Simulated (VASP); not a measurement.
A cell of KBr (rock salt) near equilibrium:

```xyz
2
Lattice="0.0000 3.3506 3.3506 3.3506 0.0000 3.3506 3.3506 3.3506 0.0000" Properties=species:S:1:pos:R:3 pbc="T T T"
K      0.0000     0.0000     0.0000
Br     3.3506     3.3506     3.3506
```

These are PBE GGA, VASP's PBE PAW potentials (set 64) (plane waves; VASP 6.6.1) values and carry that method's errors.

```csv
run,ΔE (meV/atom),σxx,σyy,σzz,"largest shear component, with its sign (GPa)",gap (eV)
as it is,0.0,0.05,0.05,0.05,0.00,4.31
after one change,2.4,-0.70,-0.10,-0.10,0.00,4.24
```
Stress is in GPa, positive when the cell is compressed; gaps are those on the k-mesh, and 0.00 means metallic.

**Question.** Name the change that produced these shifts.
A. uniaxial strain of +3.0 % along x
B. uniaxial strain of -1.0 % along y
C. isotropic strain of -1.0 %
D. shear strain γ_yz = +4.0 %

**Answer.** A, uniaxial strain of +3.0 % along x

The compound is KBr in the rock salt structure.
